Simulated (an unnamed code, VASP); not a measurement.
# Al31O46 (amorphous Al2O3) in two plane-wave programs, part 2 of 2

Wanted: the spread between two codes on one cell, functional and k mesh. Of the first pair: The structure shown is the start of the unnamed-code relaxation below; VASP solves that cell, so the two are compared at the walk's first step.

VASP 6.6.1 and the unnamed code.

So far. Step 3 (VASP: single point, PBE, start cell, pair 1): The run ends at a pressure of -2.12 GPa, with forces up to 1.3 eV/Å.

### 4. Differences

Known differences besides the potentials themselves: the cutoff is 420 eV in the unnamed code and 520 eV in VASP (PREC = Accurate, projectors in real space). Total energies have different zeros and are not compared.

Forces on 10 of the 154 atoms, those with the largest forces and the largest differences (eV/Å; atoms numbered as in POSCAR):

```
atom         unnamed x, y, z            VASP x, y, z
 Al1     0.021, 0.017, 0.020    0.044, -0.002, 0.046
 Al6   -0.045, -0.025, 0.017   -0.065, 0.004, -0.003
Al18    -0.001, 0.003, 0.015    -0.023, 0.003, 0.048
Al33   0.047, -0.209, -0.302   0.049, -0.213, -0.310
Al42   -0.666, 0.009, -0.433  -0.678, -0.009, -0.438
Al49    0.822, -0.404, 0.946    0.824, -0.404, 0.955
Al56    -0.206, 0.099, 0.247    -0.202, 0.075, 0.240
Al58  -0.258, -0.150, -0.006   -0.254, -0.132, 0.016
 O67    0.106, 0.322, -0.530    0.109, 0.328, -0.530
 O94     0.350, 0.235, 0.022     0.348, 0.224, 0.027
```

The forces differ by 10 meV/Å r.m.s., which is 11.8 % of the r.m.s. force of 0.088 eV/Å (both taken over all components). Moments aren't recorded for both runs of this pair, so they may hold unlike magnetic states.

### 5. The unnamed code: relaxation, PBE

This run makes the geometry at which the two programs are then compared.

The structure compared here is the end of the unnamed-code relaxation.

This is the run of step 2 again, met here at its other cell.

### 6. VASP: single point, PBE, relaxed atoms in a fixed cell, pair 2

The same cell, functional, mesh and smearing now go to VASP, with its own data sets.

Input file INCAR:

```
SYSTEM = Al31O46
PREC = Accurate
ENCUT = 520
EDIFF = 1E-06
NELM = 200
ISMEAR = -1
SIGMA = 0.025
LREAL = Auto
ALGO = Normal
GGA = PE
NBANDS = 476
ISPIN = 2
MAGMOM = 0 0 0 0 -0 0 0 -0 0 -0 -0 0 0 0 0 0 -0 0 -0 0 -0 0 0 0 0 0 0 -0 -0 -0 0 -0 -0 0 -0 0 0 -0 0 0 -0 0 0 0 0 0 -0 -0 0 0 0 -0 -0 -0 0 -0 -0 -0 -0 0 -0 0 0 0 0 0 -0 0 -0 0 -0 -0 -0 -0 0 -0 0 -0 0 -0 -0 0 -0 -0 -0 -0 0 0 0 0 -0 -0 -0 -0 -0 0 0 0 0 0 -0 0 -0 -0 -0 -0 0 0 -0 -0 0 -0 0 -0 0 0 0 -0 -0 -0 0 0 -0 -0 -0 -0 -0 -0 -0 -0 -0 -0 -0 -0 0 -0 -0 0 -0 -0 0 -0 -0 -0 -0 -0 -0 -0 0 0 0 0 0 -0
LORBIT = 11
LWAVE = .FALSE.
LCHARG = .FALSE.
ISIF = 2
LASPH = .TRUE.
GGA_COMPAT = .FALSE.
```

Input file POSCAR:

```
Al31O46
1.0
   12.4819000000      0.0000000000      0.0000000000
    0.0000000000     12.4819000000      0.0000000000
    0.0000000000      0.0000000000     12.4819000000
Al O
62 92
Direct
    0.3045400000      0.6714000000      0.0163000000
    0.8547100000      0.9296000000      0.4660500000
    0.1878700000      0.5892600000      0.8104400000
[... 1 atom line left out ...]
    0.0313100000      0.7553000000      0.6896200000
    0.5588100000      0.3452400000      0.9525100000
[... 1 atom line left out ...]
    0.0589400000      0.5834200000      0.4864200000
[... 3 atom lines left out ...]
    0.6333200000      0.7002100000      0.5803100000
[... 3 atom lines left out ...]
    0.0732100000      0.3166400000      0.5616100000
[... 5 atom lines left out ...]
    0.5863000000      0.7269900000      0.7875400000
[... 4 atom lines left out ...]
    0.0405500000      0.1720200000      0.7627900000
[... 4 atom lines left out ...]
    0.8618100000      0.4739500000      0.3736600000
    0.7628700000      0.3304100000      0.8052900000
[... 8 atom lines left out ...]
    0.9702000000      0.4232700000      0.7683300000
    0.8417000000      0.2672600000      0.4852500000
[... 1 atom line left out ...]
    0.7917100000      0.1032900000      0.6883900000
[... 3 atom lines left out ...]
    0.7926900000      0.4672300000      0.6339800000
[... 3 atom lines left out ...]
    0.8570000000      0.6677400000      0.5258800000
[... 2 atom lines left out ...]
    0.8144600000      0.3785400000      0.0049800000
[... 1 atom line left out ...]
    0.5521200000      0.3315500000      0.6898200000
[... 4 atom lines left out ...]
    0.0497100000      0.5724500000      0.0589200000
[... 3 atom lines left out ...]
    0.8900300000      0.3562200000      0.8781100000
    0.7249100000      0.1932300000      0.7923100000
    0.7724400000      0.2773600000      0.3557900000
[... 4 atom lines left out ...]
    0.9264100000      0.0906900000      0.7360800000
    0.8009000000      0.2632500000      0.0942500000
[... 2 atom lines left out ...]
    0.4969900000      0.3016900000      0.8244700000
[... 5 atom lines left out ...]
    0.8174100000      0.4949600000      0.0731700000
[... 4 atom lines left out ...]
    0.5248400000      0.6620200000      0.6720400000
    0.1417000000      0.7319200000      0.7822100000
[... 3 atom lines left out ...]
    0.6860500000      0.3881000000      0.6971000000
[... 5 atom lines left out ...]
    0.0763500000      0.4496900000      0.5272000000
[... 6 atom lines left out ...]
    0.9768300000      0.6609100000      0.6003600000
[... 1 atom line left out ...]
    0.6146100000      0.6332200000      0.8835500000
[... 4 atom lines left out ...]
    0.9839200000      0.2410500000      0.4680400000
[... 3 atom lines left out ...]
    0.4764200000      0.4405300000      0.6410000000
[... 3 atom lines left out ...]
    0.9216600000      0.5933300000      0.4229100000
[... 6 atom lines left out ...]
    0.7870900000      0.1778400000      0.5720500000
[... 1 atom line left out ...]
    0.6907400000      0.7769600000      0.7040300000
[... 5 atom lines left out ...]
    0.0305500000      0.3019700000      0.7016900000
[... 1 atom line left out ...]
    0.5298900000      0.2306200000      0.5988700000
    0.9197400000      0.8000800000      0.7660700000
[... 1 atom line left out ...]
    0.5804200000      0.4254500000      0.4287900000
[... 2 atom lines left out ...]
    0.1015600000      0.1583500000      0.8919000000
[... 3 atom lines left out ...]
    0.8248600000      0.4095900000      0.5026400000
    0.6942500000      0.3741700000      0.9224100000
[... 1 atom line left out ...]
    0.0715600000      0.5122400000      0.8009600000
    0.7501100000      0.5997800000      0.5930600000
    0.3284500000      0.1566300000      0.9366800000
```

Input file KPOINTS:

```
Automatic mesh
0
Gamma
1 1 1
0 0 0
```

PAW data sets: Al and O (PBE family, release 64).

Started as:

```
export OMP_NUM_THREADS=3
mpirun -np 1 vasp_gam
```

Numbers of over 12 decimals in the logs are rounded to 6 here.

Log:

```text
[... set-up lines as in an earlier step ...]
 entering main loop
       N       E                     dE             d eps       ncg     rms          rms(c)
DAV:   1     0.633000995699E+04    0.63300E+04   -0.42229E+05  1928   0.150E+03
DAV:   2    -0.682676212987E+03   -0.70127E+04   -0.67658E+04  2360   0.354E+02
DAV:   3    -0.128626661413E+04   -0.60359E+03   -0.59916E+03  2240   0.110E+02
DAV:   4    -0.129834285286E+04   -0.12076E+02   -0.12025E+02  2248   0.171E+01
[...]
DAV:  17    -0.112695972251E+04    0.81710E-06   -0.63254E-05  2296   0.175E-02    0.134E-02
DAV:  18    -0.112695972107E+04    0.14398E-05   -0.20295E-05  2208   0.890E-03    0.725E-03
DAV:  19    -0.112695972047E+04    0.60791E-06   -0.28496E-06  1688   0.464E-03
   1 F= -.11269597E+04 E0= -.11269597E+04  d E =-.628484E-11  mag=     0.0000
```

From OUTCAR (step 6):

```text
  Total      -36.6263303    -25.5775650    -21.4921204      4.1352109     -8.2705046    -13.3330440
[...]
15        0.341   0.426   0.000   0.767
   16        0.334   0.415   0.000   0.749
   17        0.342   0.417   0.000   0.759
   18        0.342   0.418   0.000   0.760
   19        0.316   0.384   0.000   0.699
   20        0.306   0.367   0.000   0.673
   21        0.336   0.406   0.000   0.742
   22        0.345   0.435   0.000   0.780
   23        0.342   0.417   0.000   0.759
   24        0.344   0.428   0.000   0.772
   25        0.331   0.399   0.000   0.730
   26        0.301   0.377   0.000   0.679
   27        0.343   0.427   0.000   0.770
   28        0.338   0.417   0.000   0.755
[...]
--------------------------------------------------
tot        163.147 357.415   0.000 520.562

 magnetization (x)
# of ion       s       p       d       tot
------------------------------------------
    1       -0.000  -0.000   0.000  -0.000
    2        0.000   0.000   0.000   0.000
    3        0.000   0.000   0.000   0.000
    4        0.000   0.000   0.000   0.000
    5        0.000   0.000   0.000   0.000
    6        0.000   0.000   0.000   0.000
    7        0.000   0.000   0.000   0.000
    8       -0.000  -0.000   0.000  -0.000
    9        0.000   0.000   0.000   0.000
   10       -0.000  -0.000   0.000  -0.000
   11        0.000   0.000   0.000   0.000
   12       -0.000  -0.000   0.000  -0.000
   13        0.000   0.000   0.000   0.000
[...]
--------------------------------------------------
tot          0.000  -0.000   0.000  -0.000

[... 1 part as in an earlier step ...]

[... 1 further part left out ...]
[key lines of the parts left out:]
E-fermi :   4.3448
```

The run ends at a pressure of -2.30 GPa, with forces up to 0.044 eV/Å.

### 7. Comparison

The two programs side by side:

```csv
quantity,unnamed code,VASP,difference
gap on the k mesh (eV),2.348,2.354,-0.007
```

The largest component of a force difference here is 33 meV/Å. A gap on the mesh is an upper bound, since the band edges may lie between its points.

### 8. Summary of results

| Item | Value |
| --- | --- |
| r.m.s. force difference (single point, PBE, start cell, pair 1) | 10 meV/Å |
| difference in gap on the k mesh (single point, PBE, relaxed atoms in a fixed cell, pair 2) | -0.0068 eV |
| r.m.s. force difference (single point, PBE, relaxed atoms in a fixed cell, pair 2) | 10 meV/Å |

**Reading.** The r.m.s. force difference is 10 meV/Å (single point, PBE, start cell, pair 1), within the 12 meV/Å picked in this series as the mark of a large difference. How closely two codes agree says nothing of how well the functional describes the real material.

[Lines on the potential files, build, host, timing and source positions are cut from VASP's logs without a mark.]

[Logs are printed without paths, hosts, clocks, repeated set-up lines and the standing remarks that a program may print on its own settings, such as how far it seeks lower states.]

[Hosts, paths, dates, database ids (printed as entryN), source tags and the programs' standing remarks are cut or masked in the printed files.]

[VASP runs that did not converge can be left out without a line of their own.]
